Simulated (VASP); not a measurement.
# Ge3P4 (Immm) in VASP: relaxation of cell and atoms with PBE

Aim: the relaxation of cell and atoms of Ge3P4 with PBE.

Program: VASP 6.6.1. These are calculated values, not measurements. Logs are shortened: lines on timing, memory, paths and dates and some standing lists are left out, and cuts for length are marked.

## Step 1: The structure

Symmetry: Immm, No. 71, orthorhombic system. The conventional cell has a = 3.683 Å, b = 3.754 Å, c = 16.317 Å, α = 90.00°, β = 90.00°, γ = 90.00°. Ge (site symmetry mmm) is surrounded by 12 P at 2.84 to 2.91 Å. Around Ge (site symmetry mm2) lie 7 P at 2.74 to 2.87 Å. P (site symmetry mm2) is surrounded by 2 P at 2.18 Å. P (site symmetry mm2) has 3 P at 2.14 to 2.18 Å as nearest neighbours.

The cell was built by a generator and needn't be a form met in nature.

## Step 2: Relaxation of cell and atoms, PBE

INCAR

```
ALGO     = Fast           # electronic algorithm
EDIFF    = 1E-4           # SCF threshold, eV
EDIFFG   = -0.08          # ionic threshold
ENCUT    = 520            # plane-wave cutoff, eV
GGA      = PE             # functional
IBRION   = 2              # ionic algorithm
ISIF     = 3              # what is computed and relaxed
ISMEAR   = 0              # smearing method
LASPH    = T              # aspherical terms in the spheres
LCHARG   = F              # write CHGCAR
LREAL    = F              # projectors in reciprocal space
LWAVE    = F              # write WAVECAR
NELM     = 60             # most SCF steps
NSW      = 24             # ionic steps
PREC     = Normal         # precision mode
SIGMA    = 0.15           # smearing width, eV
```

KPOINTS

```
k-points
0
Gamma
  5 5 5
```

POSCAR

```
Ge3P4
1.0
   -1.8413284600      1.8769707600      8.1583154800
    1.8413284600     -1.8769707600      8.1583154800
    1.8413284600      1.8769707600     -8.1583154800
Ge P
3 4
Direct
    0.0000000000      0.5000000000      0.5000000000
    0.1876935200      0.1876935200      0.0000000000
    0.8123064800      0.8123064800      0.0000000000
    0.6366387600      0.6366387600      0.0000000000
    0.3633612400      0.3633612400      0.0000000000
    0.5655452600      0.0655452600      0.5000000000
    0.4344547400      0.9344547400      0.5000000000
```

Potentials or basis: VASP PAW PBE potentials, release 64 (Ge_d, P).

Started as:

```sh
cat potpaw_PBE.64/Ge_d/POTCAR potpaw_PBE.64/P/POTCAR > POTCAR
mpirun -np 1 vasp_std > vasp.out
```

OUTCAR:

```text
EDIFF = 1E-4
   EDIFFG = -0.08
   ENCUT = 520
   GGA = PE
   IBRION = 2
   ISIF = 3
   ISMEAR = 0
   LASPH = T
   LREAL = F
   NELM = 60
   NSW = 24
   PREC = Normal

 ion  position               nearest neighbor table
   1  0.000  0.500  0.500-   7 2.84   6 2.84   6 2.84   6 2.84   6 2.84   7 2.84   7 2.84   7 2.84
                             5 2.91   4 2.91   5 2.91   4 2.91
   2  0.188  0.188  0.000-   6 2.74   6 2.74   4 2.76   4 2.76   4 2.76   4 2.76   5 2.87
   3  0.812  0.812  0.000-   7 2.74   7 2.74   5 2.76   5 2.76   5 2.76   5 2.76   4 2.87
   4  0.637  0.637  0.000-   6 2.18   6 2.18   2 2.76   2 2.76   2 2.76   2 2.76   3 2.87   1 2.91
                             1 2.91
   5  0.363  0.363  0.000-   7 2.18   7 2.18   3 2.76   3 2.76   3 2.76   3 2.76   2 2.87   1 2.91
                             1 2.91
   6  0.566  0.066  0.500-   7 2.14   4 2.18   4 2.18   2 2.74   2 2.74   1 2.84   1 2.84   1 2.84
                             1 2.84
   7  0.434  0.934  0.500-   6 2.14   5 2.18   5 2.18   3 2.74   3 2.74   1 2.84   1 2.84   1 2.84
                             1 2.84

  LATTYP: Found a body centered orthorhombic cell.
 ALAT       =     3.6826569200
 B/A-ratio  =     1.0193568398
 C/A-ratio  =     4.4306682144

  Lattice vectors:

 A1 = (  -1.8413284600,   1.8769707600,   8.1583154800)
 A2 = (   1.8413284600,  -1.8769707600,   8.1583154800)
 A3 = (   1.8413284600,   1.8769707600,  -8.1583154800)

Analysis of symmetry for initial positions (statically):
=====================================================================
 Subroutine PRICEL returns:
 Original cell was already a primitive cell.

 Routine SETGRP: Setting up the symmetry group for a
 body centered orthorhombic supercell.

 Subroutine GETGRP returns: Found  8 space group operations
 (whereof  8 operations were pure point group operations)
 out of a pool of  8 trial point group operations.

The static configuration has the point symmetry D_2h.

Analysis of symmetry for dynamics (positions and initial velocities):
=====================================================================
 Subroutine PRICEL returns:
 Original cell was already a primitive cell.

 Routine SETGRP: Setting up the symmetry group for a
 body centered orthorhombic supercell.

 Subroutine GETGRP returns: Found  8 space group operations
 (whereof  8 operations were pure point group operations)
 out of a pool of  8 trial point group operations.

The dynamic configuration has the point symmetry D_2h.

 Subroutine INISYM returns: Found  8 space group operations
 (whereof  8 operations are pure point group operations),
 and found     1 'primitive' translations

----------------------------------------------------------------------------------------

                                     Primitive cell

  volume of cell :     112.7845

  direct lattice vectors                    reciprocal lattice vectors
    -1.841328460  1.876970760  8.158315480     0.000000000  0.266386675  0.061287162
     1.841328460 -1.876970760  8.158315480     0.271543079  0.000000000  0.061287162
     1.841328460  1.876970760 -8.158315480     0.271543079  0.266386675  0.000000000

  length of vectors
     8.571558855  8.571558855  8.571558855     0.273345892  0.278373418  0.380391252

  position of ions in fractional coordinates (direct lattice)
     0.000000000  0.500000000  0.500000000
     0.187693520  0.187693520  0.000000000
     0.812306480  0.812306480  0.000000000
     0.636638760  0.636638760  0.000000000
     0.363361240  0.363361240  0.000000000
     0.565545260  0.065545260  0.500000000
     0.434454740  0.934454740  0.500000000

  ion indices of the primitive-cell ions
   primitive index   ion index
                 1           1
                 2           2
                 3           3
                 4           4
                 5           5
                 6           6
                 7           7

----------------------------------------------------------------------------------------

 KPOINTS: k-points

Automatic generation of k-mesh.
 Grid dimensions read from file:
 generate k-points for:    5    5    5

 Generating k-lattice:

  Cartesian coordinates                     Fractional coordinates (reciprocal lattice)
     0.000000000  0.053277335  0.012257432     0.200000000 -0.000000000  0.000000000
     0.054308616  0.000000000  0.012257432     0.000000000  0.200000000 -0.000000000
     0.054308616  0.053277335  0.000000000     0.000000000 -0.000000000  0.200000000

  Length of vectors
     0.054669178  0.055674684  0.076078250

  Shift w.r.t. Gamma in fractional coordinates (k-lattice)
     0.000000000  0.000000000  0.000000000

 Subroutine IBZKPT returns following result:
 ===========================================

 Found     27 irreducible k-points:

 Following reciprocal coordinates:
            Coordinates               Weight
  0.000000  0.000000  0.000000      1.000000
  0.200000  0.000000 -0.000000      4.000000
  0.400000  0.000000 -0.000000      4.000000
 -0.000000  0.200000  0.000000      4.000000
  0.200000  0.200000  0.000000      8.000000
  0.400000  0.200000  0.000000      8.000000
[... 16 lines left out ...]
 -0.400000 -0.200000  0.200000      4.000000
 -0.200000 -0.200000  0.200000      2.000000
 [... further k-points ...]
   k-points           NKPTS =     27   k-points in BZ     NKDIM =     27   number of bands    NBANDS=     37
   number of dos      NEDOS =    301   number of ions     NIONS =      7
   total plane-waves  NPLWV = 110592
   dimension x,y,z NGX =    48 NGY =   48 NGZ =   48
   dimension x,y,z NGXF=    96 NGYF=   96 NGZF=   96
   ions per type =               3   4
   NGX,Y,Z   is equivalent  to a cutoff of   9.31,  9.31,  9.31 a.u.
   NGXF,Y,Z  is equivalent  to a cutoff of  18.62, 18.62, 18.62 a.u.
 SYSTEM =  unknown system
   PREC   = normal    normal or accurate (medium, high low for compatibility)
   ISTART =      0    job   : 0-new  1-cont  2-samecut
   ICHARG =      2    charge: 1-file 2-atom 10-const
   ISPIN  =      1    spin polarized calculation?
   LNONCOLLINEAR =      F non collinear calculations
   LSORBIT =      F    spin-orbit coupling
   LASPH  =      T    aspherical Exc in radial PAW
   ENCUT  =  520.0 eV  38.22 Ry    6.18 a.u.  15.94 15.94 15.94*2*pi/ulx,y,z
   NELM   =     60;   NELMIN=  2; NELMDL= -5     # of ELM steps
   EDIFF  = 0.1E-03   stopping-criterion for ELM
   LREAL  =      F    real-space projection
   EDIFFG = -.8E-01   stopping-criterion for IOM
   NSW    =     24    number of steps for IOM
   IBRION =      2    ionic relax: 0-MD 1-quasi-New 2-CG
   NFREE  =      1    steps in history (QN), initial steepest desc. (CG)
   ISIF   =      3    stress and relaxation
   ISYM   =      2    0-nonsym 1-usesym 2-fastsym
   POTIM  = 0.5000    time-step for ionic-motion
   TEBEG  =    0.0;   TEEND  =   0.0 temperature during run
   PSTRESS=    0.0 pullay stress
   NELECT =      62.0000    total number of electrons
   NUPDOWN=      -1.0000    fix difference up-down
   EMIN   =  10.00;   EMAX   =-10.00  energy-range for DOS
   EFERMI =   0.00;   METHOD = LEGACY
   ISMEAR =     0;   SIGMA  =   0.15  broadening in eV -4-tet -1-fermi 0-gaus
   EFERMI_NEDOS =   21; number of points for ismear=-14 and -15
   IALGO  =     68    algorithm
   IMIX   =      4    mixing-type and parameters
     AMIX     =   0.40;   BMIX     =  1.00
     AMIX_MAG =   1.60;   BMIX_MAG =  1.00
  volume/ion in A,a.u.               =      16.11       108.73
  Fermi-wavevector in a.u.,A,eV,Ry     =   1.341083  2.534279 24.470125  1.798503
  Thomas-Fermi vector in A             =   2.469345
   LORBIT       =      0    0 simple, 1 ext, 2 COOP (PROOUT), +10 PAW based schemes
   GGA     = PE    functional components
   LHFCALC =     F    Hartree Fock is set to
   AEXX    =    0.0000 exact exchange contribution
   IVDW    =     0    specifies the selected vdW correction
   LEPSILON=     F    determine dielectric tensor
   LRPA    =     F    only Hartree local field effects (RPA)
 conjugate gradient relaxation of ions
 non-spin polarized calculation
 RMM-DIIS sequential band-by-band and
 Gauss-broadening in eV      SIGMA  =   0.15
  energy-cutoff  :      520.00
  volume of cell :      112.78
 maximum number of plane-waves:      3056
   NGX = 31   NGY = 31   NGZ = 31

--------------------------------------- Ionic step        1  -------------------------------------------

 number of electron      61.9999930 magnetization

 Free energy of the ion-electron system (eV)
  ---------------------------------------------------
  ext. energy  EPLUGINS =         0.00000000
  ---------------------------------------------------
  free energy    TOTEN  =       -30.20448639 eV

  energy without entropy =      -30.15596711  energy(sigma->0) =      -30.18022675

------------------------ aborting loop because EDIFF is reached ----------------------------------------

  FORCE on cell =-STRESS in cart. coord.  units (eV):
  Direction    XX          YY          ZZ          XY          YZ          ZX
  --------------------------------------------------------------------------------------
  -------------------------------------------------------------------------------------
  Total       14.1132614      2.6049604     11.0354776      0.0000000      0.0000000      0.0000000
  in kB      200.4881506     37.0051735    156.7662092      0.0000000      0.0000000      0.0000000
  external PRESSURE =     131.4198444 kB  Pullay stress =       0.0000000 kB
[... 104 lines left out ...]
  FREE ENERGIE OF THE ION-ELECTRON SYSTEM (eV)
  ---------------------------------------------------
  free  energy   TOTEN  =       -31.2236165156 eV

  energy  without entropy=      -31.1779647682  energy(sigma->0) =      -31.20079064

[... ionic steps 4 to 8 ...]

--------------------------------------- Ionic step        9  -------------------------------------------

 number of electron      62.0000023 magnetization

------------------------ aborting loop because EDIFF is reached ----------------------------------------

  FORCE on cell =-STRESS in cart. coord.  units (eV):
  Direction    XX          YY          ZZ          XY          YZ          ZX
  --------------------------------------------------------------------------------------
  -------------------------------------------------------------------------------------
  Total       -2.8338988      0.0746381     -1.5122236     -0.0000000      0.0000000      0.0000000
  in kB      -36.8124100      0.9695503    -19.6438195     -0.0000000      0.0000000      0.0000000
  external PRESSURE =     -18.4955597 kB  Pullay stress =       0.0000000 kB
[... 67 lines left out ...]
  energy  without entropy=      -31.5462374487  energy(sigma->0) =      -31.56312673

--------------------------------------- Ionic step       11  -------------------------------------------

 number of electron      62.0000010 magnetization

 Free energy of the ion-electron system (eV)
  ---------------------------------------------------
  ext. energy  EPLUGINS =         0.00000000
  ---------------------------------------------------
  free energy    TOTEN  =       -31.57993103 eV

  energy without entropy =      -31.54614201  energy(sigma->0) =      -31.56303652

 E-fermi :   7.5937     XC(G=0): -11.1026

 val. band max:        7.5854047019   @ k =  -0.0000   0.4000   0.0000
 cond. band min:       7.6207994145   @ k =  -0.2000  -0.2000   0.2000
 fundamental gap:      0.0353947127
 Fermi energy:         7.5937129306

 k-point     1 :       0.0000    0.0000    0.0000
  band No.  band energies     occupation
      1     -17.3068      2.00000
      2     -17.2975      2.00000
      3     -17.2947      2.00000
      4     -17.2884      2.00000
      5     -17.2807      2.00000
      6     -17.1973      2.00000
[... 949 lines left out ...]
     36      10.9440      0.00000
     37      11.2635      0.00000

 [... further k-points ...]
[... 5 lines left out ...]
  --------------------------------------------------------------------------------------
  -------------------------------------------------------------------------------------
  Total       -0.4469513      0.2597369     -0.1936022     -0.0000000      0.0000000      0.0000000
  in kB       -5.9413894      3.4527213     -2.5735822     -0.0000000      0.0000000      0.0000000
  external PRESSURE =      -1.6874168 kB  Pullay stress =       0.0000000 kB
[... 22 lines left out ...]
  FREE ENERGIE OF THE ION-ELECTRON SYSTEM (eV)
  ---------------------------------------------------
  free  energy   TOTEN  =       -31.5799310337 eV

  energy  without entropy=      -31.5461420146  energy(sigma->0) =      -31.56303652

 reached required accuracy - stopping structural energy minimisation
```

Wall time 18 min (1 thread of Intel Xeon Platinum 8488C (Sapphire Rapids), shared host); peak memory 0.39 GiB.

What came out:

- Free energy: -31.5799 eV
- Relaxed volume: 17.22 Å³/atom
- Relaxed cell: a = 9.056 Å, b = 9.056 Å, c = 9.056 Å, α = 153.11°, β = 158.95°, γ = 34.40°
- Space group after relaxing (to 0.05 Å): Immm (No. 71)
- Energy gained by relaxing: 196.5 meV/atom
- Ionic steps: 11
- Pressure after relaxing: -0.2 GPa
- Largest force after relaxing: 0.046 eV/Å
- Band gap on the k mesh: none (metal or under the smearing width)

Forces on the atoms (eV/Å):
```
Ge   0.000  0.000  0.000
Ge   0.000  0.000  0.016
Ge   0.000  0.000 -0.016
P    0.000  0.000 -0.039
P    0.000  0.000  0.039
P    0.000  0.000  0.046
P    0.000  0.000 -0.046
```

Stress tensor (GPa, compression positive):
```
-0.59  0.00  0.00
 0.00  0.35  0.00
 0.00  0.00 -0.26
```

The path:
```csv
step,energy change (eV),largest force (eV/Å),pressure (GPa),volume (Å³)
1,0.0000,1.5067,13.14,112.78
2,-0.9996,0.4779,-2.90,135.56
3,-1.0191,0.5577,-1.66,132.49
4,-1.1331,0.5180,-1.68,130.13
5,-1.3263,0.2005,0.11,122.85
6,-1.3595,0.2368,0.97,119.42
7,-1.3411,0.1289,2.37,117.03
8,-1.3591,0.2153,2.18,118.80
9,-1.3261,0.2117,-1.85,123.34
10,-1.3755,0.0588,0.66,120.46
11,-1.3754,0.0459,-0.17,120.53
```

Final structure:
```
CELL_PARAMETERS angstrom
-2.10532 1.65443 8.65083
2.10532 -1.65443 8.65083
2.10532 1.65443 -8.65083
ATOMIC_POSITIONS crystal
Ge 0.00000 0.50000 0.50000
Ge 0.19449 0.19449 0.00000
Ge 0.80551 0.80551 0.00000
P 0.65124 0.65124 0.00000
P 0.34876 0.34876 0.00000
P 0.56716 0.06716 0.50000
P 0.43284 0.93284 0.50000
```

Caveat: the k mesh is coarse (spacing up to 0.48 Å⁻¹), so the values aren't converged; the relaxation stopped at a loose force limit of 0.08 eV/Å, so its end isn't a converged minimum.
